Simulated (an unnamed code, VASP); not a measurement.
## Cross-check of BH3 between VASP and the unnamed code

Aim: how closely do two programs agree when they are given the same cell, functional and k mesh? The cell is generated by rule, not measured, and may not be a known phase. Of the first pair: The cell is taken from a series of runs on this material, whose earlier steps may have relaxed, scaled, displaced or heated it; both programs get it as it stands.

Main program and level: unnamed code; plane waves, with VASP 6.6.1 beside it; LDA.

**1. The starting structure**

Symmetry: Pm-3m, No. 221, cubic system. The conventional cell has a = 2.781 Å, b = 2.781 Å, c = 2.781 Å, α = 90.00°, β = 90.00°, γ = 90.00°. B has 6 H at 1.39 Å nearest. Nearest to H lie 2 B at 1.39 Å. Farther neighbours are not listed.

Structure file:

```xyz
4
Lattice="2.7814 0.0000 0.0000 0.0000 2.7814 0.0000 0.0000 0.0000 2.7814" Properties=species:S:1:pos:R:3 pbc="T T T"
B     0.0000    0.0000    0.0000
H     1.3907    0.0000    0.0000
H     0.0000    1.3907    0.0000
H     0.0000    0.0000    1.3907
```

**2. VASP: relaxation of cell and atoms, LDA, pair 1**

The relaxed volume is the usual yardstick between codes: in a stiff, nearly cubic crystal its relative difference is about their pressure difference at one cell divided by the bulk modulus.

Lines of VASP's logs that name or quote its potential files are left out.

Input file INCAR:

```
SYSTEM = BH3
PREC = Accurate
ENCUT = 500
EDIFF = 1E-07
NELM = 120
ISMEAR = 0
SIGMA = 0.1
LREAL = .FALSE.
ALGO = Normal
GGA = CA
NBANDS = 9
LORBIT = 11
LWAVE = .FALSE.
LCHARG = .FALSE.
ISIF = 3
IBRION = 2
NSW = 80
EDIFFG = -0.005
LASPH = .TRUE.
GGA_COMPAT = .FALSE.
NELMIN = 4
KPAR = 2
```

Input file POSCAR:

```
BH3
1.0
    2.7814190000      0.0000000000      0.0000000000
    0.0000000000      2.7814190000      0.0000000000
    0.0000000000      0.0000000000      2.7814190000
B H
1 3
Direct
    0.0000000000      0.0000000000      0.0000000000
    0.5000001798      0.0000000000      0.0000000000
    0.0000000000      0.5000001798      0.0000000000
    0.0000000000      0.0000000000      0.5000001798
```

Input file KPOINTS:

```
Automatic mesh
0
Gamma
12 12 12
0 0 0
```

The projector-augmented-wave data sets are B and H (LDA family, release 64).

Command:

```console
$ mpirun -np 2 vasp_std
```

Numbers of over 12 decimals in the logs are rounded to 6 here.

Output:

```text
[banner, memory and clock lines left out]
running    2 mpi-ranks, on    1 nodes
 distrk:  each k-point on    1 cores,    2 groups
 distr:  one band on    1 cores,    1 groups

 POSCAR found type information on POSCAR B H
 POSCAR found :  2 types and       4 ions
 LDA part: xc-table for (Slater(with rela. corr.)+CA(PZ))
 , standard interpolation
 POSCAR, INCAR and KPOINTS ok, starting setup
 FFT: planning ... GRIDC
 FFT: planning ... GRID_SOFT
 FFT: planning ... GRID
 WAVECAR not read
 entering main loop
       N       E                     dE             d eps       ncg     rms          rms(c)
DAV:   1    -0.650135519191E+01   -0.65014E+01   -0.29190E+03  1520   0.564E+02
DAV:   2    -0.165876657982E+02   -0.10086E+02   -0.98404E+01  2000   0.770E+01
DAV:   3    -0.167714843928E+02   -0.18382E+00   -0.18359E+00  1912   0.927E+00
DAV:   4    -0.167717277990E+02   -0.24341E-03   -0.24340E-03  2120   0.329E-01
DAV:   5    -0.167717279637E+02   -0.16472E-06   -0.16465E-06  1926   0.645E-03    0.387E+00
DAV:   6    -0.164526738895E+02    0.31905E+00   -0.14351E-01  1699   0.196E+00    0.231E+00
DAV:   7    -0.162977021369E+02    0.15497E+00   -0.23618E-01  1681   0.259E+00    0.219E-01
DAV:   8    -0.162982188393E+02   -0.51670E-03   -0.22912E-03  1736   0.362E-01    0.798E-02
DAV:   9    -0.162984696573E+02   -0.25082E-03   -0.23470E-04  1613   0.107E-01    0.263E-02
DAV:  10    -0.162984574774E+02    0.12180E-04   -0.47969E-05  1777   0.388E-02    0.242E-03
DAV:  11    -0.162984577143E+02   -0.23692E-06   -0.11016E-06  1731   0.853E-03    0.156E-03
DAV:  12    -0.162984577365E+02   -0.22220E-07   -0.42863E-08  1657   0.144E-03
   1 F= -.16298458E+02 E0= -.16297609E+02  d E =-.162985E+02
 curvature:   0.00 expect dE= 0.000E+00 dE for cont linesearch  0.000E+00
 trial: gam= 0.00000 g(F)=  0.000E+00 g(S)=  0.191E-04 ort = 0.000E+00 (trialstep = 0.100E+01)
 search vector abs. value=  0.191E-04
 bond charge predicted
       N       E                     dE             d eps       ncg     rms          rms(c)
DAV:   1    -0.162984728782E+02   -0.15164E-04   -0.73852E-05  1659   0.771E-02    0.550E-03
DAV:   2    -0.162984719079E+02    0.97027E-06   -0.12324E-06  1675   0.694E-03    0.286E-03
DAV:   3    -0.162984715957E+02    0.31214E-06   -0.84058E-07  1709   0.481E-03    0.656E-04
DAV:   4    -0.162984715858E+02    0.99475E-08   -0.16012E-08   830   0.998E-04
   2 F= -.16298472E+02 E0= -.16297624E+02  d E =-.138493E-04
 trial-energy change:   -0.000014  1 .order   -0.000014   -0.000019   -0.000009
 step:   1.8389(harm=  1.8389)  dis= 0.00000  next Energy=   -16.298475 (dE=-0.176E-04)
 reached required accuracy - stopping structural energy minimisation
```

OUTCAR, selected parts (step 2):

```text
ion  position               nearest neighbor table
   1  0.000  0.000  0.000-   2 1.39   3 1.39   4 1.39   2 1.39   3 1.39   4 1.39
   2  0.500  0.000  0.000-   1 1.39   1 1.39
   3  0.000  0.500  0.000-   1 1.39   1 1.39
   4  0.000  0.000  0.500-   1 1.39   1 1.39

  LATTYP: Found a simple cubic cell.
 ALAT       =     2.7814190000

 Subroutine GETGRP returns: Found 48 space group operations
 (whereof 48 operations were pure point group operations)

The static configuration has the point symmetry O_h .

 Found     84 irreducible k-points:

   k-points           NKPTS =     84   k-points in BZ     NKDIM =     84   number of bands    NBANDS=      9

   dimension x,y,z NGX =    20 NGY =   20 NGZ =   20
   dimension x,y,z NGXF=    40 NGYF=   40 NGZF=   40

   ENCUT  =  500.0 eV  36.75 Ry    6.06 a.u.   5.07  5.07  5.07*2*pi/ulx,y,z

   NELECT =       6.0000    total number of electrons

 k-points in reciprocal lattice and weights: Automatic mesh
   0.00000000  0.00000000  0.00000000       0.001
   0.08333333  0.00000000  0.00000000       0.003
   0.16666667  0.00000000  0.00000000       0.003
   0.25000000  0.00000000  0.00000000       0.003
   0.33333333  0.00000000  0.00000000       0.003
   0.41666667  0.00000000  0.00000000       0.003
   0.50000000  0.00000000  0.00000000       0.002
   0.08333333  0.08333333  0.00000000       0.007
   0.16666667  0.08333333  0.00000000       0.014
[...]
0.50000000  0.50000000  0.41666667       0.003
   0.50000000  0.50000000  0.50000000       0.001

 average (electrostatic) potential at core
       1 -36.6293       2 -35.2196       3 -35.2196       4 -35.2196

 E-fermi :   2.1521

 k-point     1 :       0.0000    0.0000    0.0000
  band No.  band energies     occupation
      1     -12.0413      2.00000
      2       3.3847      0.00000
      3       3.3847      0.00000
      4       4.2689      0.00000
      5       4.2689      0.00000
      6       4.2689      0.00000
    ...

 k-point     2 :       0.0833    0.0000    0.0000
  band No.  band energies     occupation
      1     -11.9350      2.00000
      2       1.4747      2.00000
      3       3.4368      0.00000
      4       4.3334      0.00000
      5       4.3334      0.00000
      6       6.2221      0.00000
      7      12.4839      0.00000
    ...

 k-point     3 :       0.1667    0.0000    0.0000
  band No.  band energies     occupation
      1     -11.6185      2.00000
      2      -0.6799      2.00000
      3       3.5855      0.00000
      4       4.5169      0.00000
      5       4.5169      0.00000
      6       8.4158      0.00000
      7      13.0167      0.00000
    ...

  Total       -0.0104940     -0.0104940     -0.0104940     -0.0000000      0.0000000     -0.0000000
  in kB       -0.7820145     -0.7820145     -0.7820145     -0.0000000      0.0000000     -0.0000000
  external PRESSURE =      -0.7820145 kB  Pullay stress =       0.0000000 kB

  energy-cutoff  :      500.00
  volume of cell :       21.50
      direct lattice vectors                 reciprocal lattice vectors
     2.780647328  0.000000000 -0.000000000     0.359628490 -0.000000000  0.000000000
     0.000000000  2.780647328  0.000000000    -0.000000000  0.359628490 -0.000000000
    -0.000000000  0.000000000  2.780647328     0.000000000 -0.000000000  0.359628490

 POSITION                                       TOTAL-FORCE (eV/Angst)
 -----------------------------------------------------------------------------------
      0.00000      0.00000      0.00000        -0.000000      0.000000      0.000000
      1.39032      0.00000     -0.00000        -0.000000      0.000000      0.000000
      0.00000      1.39032      0.00000        -0.000000      0.000000      0.000000
     -0.00000      0.00000      1.39032         0.000000     -0.000000      0.000000
 -----------------------------------------------------------------------------------
    total drift:                               -0.000002     -0.000002     -0.000002

  FREE ENERGIE OF THE ION-ELECTRON SYSTEM (eV)
  ---------------------------------------------------
  free  energy   TOTEN  =       -16.2984715858 eV

  energy  without entropy=      -16.2967755381  energy(sigma->0) =      -16.29762356

 reached required accuracy - stopping structural energy minimisation

 total charge
# of ion       s       p       d       tot
------------------------------------------
    1        0.688   1.150   0.000   1.838
    2        0.568   0.024   0.000   0.592
    3        0.568   0.024   0.000   0.592
    4        0.568   0.024   0.000   0.592
--------------------------------------------------
tot          2.392   1.222   0.000   3.614

[... 3 further parts left out ...]
```

The run keeps the 48 symmetry operations of its start, so it cannot find a distortion of lower symmetry.

**3. The unnamed code: relaxation of cell and atoms, LDA, pair 1**

Unnamed-code runs on norm-conserving files, of PseudoDojo where its log says so.

The same cell, functional (in two slightly different forms), mesh and smearing now go to the unnamed code, which takes its cutoff from its data sets.

Input file input.yaml:

```yaml
crystal:
  lattice:
    - [2.7814191948, 0.0, 0.0]
    - [0.0, 2.7814191948, 0.0]
    - [0.0, 0.0, 2.7814191948]
  atoms:
    - { symbol: B, position: [0.0, 0.0, 0.0] }
    - { symbol: H, position: [0.5, 0.0, 0.0] }
    - { symbol: H, position: [0.0, 0.5, 0.0] }
    - { symbol: H, position: [0.0, 0.0, 0.5] }
kpoints:
  mp_grid: { grid: [12, 12, 12] }
hamiltonian:
  xc: lda
  pseudopotentials: { kind: nc, accuracy: standard }
scf:
  occupations: { method: gaussian, width: 0.1 }
output:
  forces: true
  stress: true
  eigenvalues: true
relax:
  adjacent_minimum: "off"
  f_tol: 0.003
  max_steps: 80
  cell: { stress_tol: 0.03 }
```

Command:

```console
$ dft run input.yaml --threads 4 --pin off --max-ram 8192MiB --backend cpu --events-out ev --progress --plain --runs-dir out
```

Output:

```text
Engine: dft, x86_64-unknown-linux-gnu
Pseudopotentials: kind: nc
Pseudopotential: B, nc, valence charge 3, recommended cutoff 1034.032677 eV (normal), B.nc.paw (PseudoDojo's, or run here from an input of PseudoDojo's; its table is named by hamiltonian.pseudopotentials.accuracy)
Pseudopotential: H, nc, valence charge 1, recommended cutoff 1006.821291 eV (normal), H.nc.paw (PseudoDojo's, or run here from an input of PseudoDojo's; its table is named by hamiltonian.pseudopotentials.accuracy)
Functional definition: SPW92
  exchange = slater_x
  correlation = pw_c
Crystal: 4 atoms, lattice volume = 21.518 Å³
Basis set: ecut = 1034.032677 eV, 1647 PW (Γ)
Bands: 7, of which v1, the nominal top of the filled ones, is band 3 counted from 1 (2 counted from 0)
Symmetry: 48 space group operations
Space group: Pm-3m (ITA 221), of the structure as read, at distance tolerance 2.8e-5 Å
k-points: 84 of 1728
Non-local potential: B, projectors of the file, l = 0: 2, l = 1: 2
Non-local potential: H, projectors of the file, l = 0: 2, l = 1: 1
Initial density: superposition of atomic densities (chi_scale 0.1, normalization cell, long waves kept (reshape's long-wave potential 0.00 eV rms))
Initial wavefunctions: pseudopotential atomic-orbital guess
Functional: x = slater, c = lda
SCF iter   1: F=—  HF=-126.155196 eV  |F-HF|=—  |Δ(HF+E_count)|=         —  Δρ=7.77e-2  dr2=1.16e0  ethr=3.10e-3  ⟨swp⟩=5.8  Hψ=5011  notcnv=0
preconditioner: auto → none  [metal: Δε(μ)=0.076 eV  Ē_g=14.439 eV  σ=0.100 eV  W_gap=0.39  n_scr=0 (ndim 8)  ℏωp=19.6 eV  f_vac=0.000  D(μ)=0.32/eV (n_scr^D=0)]
SCF iter   2: F=—  HF=-125.766765 eV  |F-HF|=—  |Δ(HF+E_count)|=   3.88e-1  Δρ=3.45e-2  dr2=1.98e-1  ethr=3.10e-3  ⟨swp⟩=2.7  Hψ=1695  notcnv=0  defer=8
SCF iter   3: F=—  HF=-125.696635 eV  |F-HF|=—  |Δ(HF+E_count)|=   7.01e-2  Δρ=1.34e-3  dr2=4.62e-4  ethr=3.10e-3  ⟨swp⟩=2.6  Hψ=880  notcnv=0  defer=8
SCF iter   4: F=—  HF=-125.696523 eV  |F-HF|=—  |Δ(HF+E_count)|=   1.12e-4  Δρ=3.41e-4  dr2=9.26e-6  ethr=7.71e-6  ⟨swp⟩=2.3  Hψ=835  notcnv=0  defer=8
SCF iter   5: F=—  HF=-125.696531 eV  |F-HF|=—  |Δ(HF+E_count)|=   8.19e-6  Δρ=1.51e-5  dr2=1.36e-8  ethr=1.67e-9  ⟨swp⟩=6.6  Hψ=4002  notcnv=0
SCF iter   6: F=-125.696531 eV  HF=-125.696531 eV  |F-HF|=3.70e-10  |Δ(HF+E_count)|=   2.98e-9  Δρ=3.11e-6  dr2=3.88e-10  ethr=2.26e-10  ⟨swp⟩=2.3  Hψ=1743  notcnv=0
SCF 1 converged in 6 iterations: F = -125.696531 eV  dr2 = 3.88e-10
relax step   1: F+E_penalty+E_count = -125.69653112 eV  Δ(F+E_penalty+E_count) = +0.000e0 eV  max|allowed force component| = 1.348e-30 eV/Å  Δτ_max = 0.0000 Å  P = +0.015 GPa  Ω = 21.518 Å³  (6 SCF iters, dr2 threshold 1.00e-7 eV, accepted)
Initial density: handed on by an earlier stage of this run
Initial wavefunctions: pseudopotential atomic-orbital guess (no wavefunctions were taken with the density)
iter 1 solved again at ethr=6.58e-9 eV; its pass at ethr=3.10e-3 eV (dr2=3.95e-7 eV) is discarded
SCF iter   1: F=—  HF=-125.696531 eV  |F-HF|=—  |Δ(HF+E_count)|=         —  Δρ=3.06e-6  dr2=3.79e-10  ethr=6.58e-9  ⟨swp⟩=3.8  Hψ=6970  notcnv=0
preconditioner: auto → none  [metal: Δε(μ)=0.071 eV  Ē_g=14.170 eV  σ=0.100 eV  W_gap=0.37  n_scr=0 (ndim 8)  ℏωp=19.6 eV  f_vac=0.003  D(μ)=0.34/eV (n_scr^D=0)]
SCF iter   2: F=—  HF=-125.696531 eV  |F-HF|=—  |Δ(HF+E_count)|=   1.09e-8  Δρ=1.61e-6  dr2=1.04e-10  ethr=6.32e-12  ⟨swp⟩=2.4  Hψ=849  notcnv=0
SCF iter   3: F=-125.696531 eV  HF=-125.696531 eV  |F-HF|=2.84e-14  |Δ(HF+E_count)|=  1.03e-10  Δρ=6.21e-8  dr2=2.92e-13  ethr=1.00e-12  ⟨swp⟩=5.5  Hψ=3021  notcnv=0
SCF 2 converged in 3 iterations: F = -125.696531 eV  dr2 = 2.92e-13
relax step   2: F+E_penalty+E_count = -125.69653112 eV  Δ(F+E_penalty+E_count) = -1.124e-11 eV  max|allowed force component| = 2.841e-30 eV/Å  Δτ_max = 0.0000 Å  P = +0.015 GPa  Ω = 21.518 Å³  stress off target by 1.52e-2 GPa  SCF on the basis re-selected at this cell (its energy is not comparable with the rows above)  (3 SCF iters)
basis re-selected at this cell: Δ(F+E_penalty+E_count) = -1.124e-11 eV, ΔP = +0.000 GPa vs the last step (what re-selecting the basis moved, of the pressure what is left beyond the Pulay correction that the steps carried, after the strain that the cell walked since its last selection, with what the two solves' SCF thresholds leave and, on support functions, any second-order correction that the steps lacked; it is no  [...]
SCF converged after 3 iterations
Free energy (F): -125.696531 eV
Harris-Foulkes:  -125.696531 eV  (|F-HF|=2.84e-14)
Internal energy: -125.694832 eV  (E = F + TS)
E sigma→0 (E₀):  -125.695682 eV
Entropy (-TS):   -0.001699 eV (-0.425 meV/atom)
Fermi energy:    3.438729 eV
--- Per-component energies (eV) ---
  E_band       = -20.354112
  E_kinetic    = 98.366495
  E_local      = -74.325171  (includes V_loc(G=0)·N_el)
  E_nonlocal   = -5.667968
  E_hartree    = 18.128748
  E_xc         = -60.546204
  E_vxc        = -74.984962  (∫ρ·V_xc dr)
  E_ewald      = -101.650732
  E_smearing   = -0.001699  (= −TS)
  E_closure    = -0.000000  (closes the sum)
  Σ components = -125.696531   (vs F -125.696531, Δ=0.00e0)
--- Forces (eV/Å), atoms counted from 1 ---
  atom   1  B     -0.00000000     0.00000000    -0.00000000
  atom   2  H      0.00000000    -0.00000000    -0.00000000
  atom   3  H      0.00000000    -0.00000000     0.00000000
  atom   4  H      0.00000000     0.00000000    -0.00000000
  max |Σ_I F_I| component: 2.69e-30 eV/Å
--- Stress (GPa, compression-positive) ---
        0.015168      -0.000000      -0.000000
       -0.000000       0.015168       0.000000
        0.000000      -0.000000       0.015168
  P = ⅓ Tr σ = 0.0152 GPa (0.152 kbar)
--- Band table (eV; the first three rows and the last of 84) ---
  k-point 0: bands = ["-10.7581", "4.6801", "4.6801", "5.5461", "5.5461", "5.5461", "13.5918"]
  k-point 1: bands = ["-10.6518", "2.7623", "4.7331", "5.6108", "5.6108", "7.5087", "13.7540"]
  k-point 2: bands = ["-10.3353", "0.6056", "4.8823", "5.7941", "5.7941", "9.7036", "14.2890"]
  k-point 83: bands = ["-2.7179", "-2.7179", "-2.7179", "0.9821", "10.2824", "10.2824", "10.2824"]
--- Relaxed structure (1 steps of the walk, 1 accepted, 1 SCFs on fresh bases) ---
  F+E_penalty+E_count = -125.69653112 eV   max|allowed force component| = 2.841e-30 eV/Å   (the final SCF, on the basis selected at the relaxed cell)
  cell:  # Å, volume = 21.5179 Å³
    - [2.7814191948, 0.0, 0.0]
    - [0.0, 2.7814191948, 0.0]
    - [0.0, 0.0, 2.7814191948]
  atoms:
    - { symbol: B, position: [0.0, 0.0, 0.0] }
    - { symbol: H, position: [0.500000, 0.0, 0.0] }
    - { symbol: H, position: [0.0, 0.500000, 0.0] }
    - { symbol: H, position: [0.0, 0.0, 0.500000] }
```

Elapsed: 2 s, on 4 threads of Intel Xeon at 2.70GHz, shared host; peak memory 0.36 GiB.

Reading the cycles: dr2 is the Hartree energy of the density residual (eV), the measure of convergence; HF is the Harris–Foulkes estimate of the energy, which meets the free energy F at convergence.

**4. Side by side**

Known differences besides the potentials themselves: the two LDA forms differ slightly; the cutoff is 1034.03 eV in the unnamed code and 500 eV in VASP; VASP's log shows a relativistic correction to its local exchange, the unnamed code's none; the unnamed code adds a Pulay correction to the stress that steers its cell, VASP none. Total energies have different zeros and are not compared.

Compared:

```tsv
quantity	unnamed code	VASP	difference
volume (Å³)	21.52	21.50	+0.08 %
edge a after relaxation, in the typed setting (Å)	2.781	2.781	+0.03 %
```

**5. VASP: relaxation of cell and atoms, LDA, pair 2**

The relaxed volume is the usual yardstick between codes: in a stiff, nearly cubic crystal its relative difference is about their pressure difference at one cell divided by the bulk modulus. Its start cell is another than that of the pair before, and may be another structure of the material.

INCAR is that of step 2.

Input file POSCAR:

```
BH3
1.0
    2.7809840952      0.0000000000      0.0000000000
    0.0000000000      2.7809840952      0.0000000000
    0.0000000000      0.0000000000      2.7809840952
B H
1 3
Direct
    0.0000000000      0.0000000000      0.0000000000
    0.5000000000      0.0000000000      0.0000000000
    0.0000000000      0.5000000000      0.0000000000
    0.0000000000      0.0000000000      0.5000000000
```

Input file KPOINTS:

```
Automatic mesh
0
Gamma
6 6 6
0 0 0
```

Command:

```console
$ mpirun -np 2 vasp_std
```

Output:

```text
[... set-up lines as in an earlier step ...]
 entering main loop
       N       E                     dE             d eps       ncg     rms          rms(c)
DAV:   1    -0.653819512709E+01   -0.65382E+01   -0.30539E+03   360   0.576E+02
DAV:   2    -0.166845226147E+02   -0.10146E+02   -0.92352E+01   460   0.779E+01
DAV:   3    -0.168608298747E+02   -0.17631E+00   -0.17614E+00   455   0.953E+00
DAV:   4    -0.168610390909E+02   -0.20922E-03   -0.20921E-03   512   0.337E-01
[...]
DAV:  10    -0.163837297041E+02    0.12084E-04   -0.48429E-05   404   0.393E-02    0.235E-03
DAV:  11    -0.163837299330E+02   -0.22896E-06   -0.10120E-06   403   0.828E-03    0.143E-03
DAV:  12    -0.163837299577E+02   -0.24648E-07   -0.32846E-08   374   0.130E-03
   1 F= -.16383730E+02 E0= -.16381998E+02  d E =-.163837E+02
[...]
N       E                     dE             d eps       ncg     rms          rms(c)
DAV:   1    -0.163837578318E+02   -0.27899E-04   -0.13668E-04   403   0.105E-01    0.746E-03
DAV:   2    -0.163837560517E+02    0.17801E-05   -0.21915E-06   390   0.919E-03    0.389E-03
DAV:   3    -0.163837554736E+02    0.57808E-06   -0.15551E-06   413   0.655E-03    0.868E-04
DAV:   4    -0.163837554563E+02    0.17366E-07   -0.27825E-08   183   0.133E-03
   2 F= -.16383755E+02 E0= -.16382018E+02  d E =-.254986E-04
 trial-energy change:   -0.000025  1 .order   -0.000026   -0.000035   -0.000016
 step:   1.8354(harm=  1.8354)  dis= 0.00000  next Energy=   -16.383762 (dE=-0.323E-04)
 reached required accuracy - stopping structural energy minimisation
```

Hardware: 2 MPI ranks of Intel Xeon Platinum 8488C (Sapphire Rapids), shared host.

From OUTCAR (step 5):

```text
  Total       -0.0142007     -0.0142007     -0.0142007     -0.0000000     -0.0000000     -0.0000000
  in kB       -1.0590505     -1.0590505     -1.0590505     -0.0000000     -0.0000000     -0.0000000
  external PRESSURE =      -1.0590505 kB  Pullay stress =       0.0000000 kB

 POSITION                                       TOTAL-FORCE (eV/Angst)
 -----------------------------------------------------------------------------------
      0.00000      0.00000      0.00000        -0.000000     -0.000000      0.000000
      1.38997     -0.00000      0.00000         0.000000      0.000000      0.000000
      0.00000      1.38997      0.00000        -0.000000      0.000000      0.000000
     -0.00000     -0.00000      1.38997         0.000000      0.000000      0.000000
 -----------------------------------------------------------------------------------
    total drift:                                0.000000      0.000000     -0.000000

  FREE ENERGIE OF THE ION-ELECTRON SYSTEM (eV)
  ---------------------------------------------------
  free  energy   TOTEN  =       -16.3837554563 eV

  energy  without entropy=      -16.3802809282  energy(sigma->0) =      -16.38201819

[... 1 part as in an earlier step ...]

[... 3 further parts left out ...]
[key lines of the parts left out:]
E-fermi :   1.7262
```

(Continued in part 2 of 2.)

[Lines on the potential files, build, host, timing and source positions are cut from VASP's logs without a mark.]

[Logs are printed without paths, hosts, clocks, repeated set-up lines and the standing remarks that a program may print on its own settings, such as how far it seeks lower states.]

[Hosts, paths, dates, database ids (printed as entryN), source tags and the programs' standing remarks are cut or masked in the printed files.]

[VASP runs that did not converge can be left out without a line of their own.]
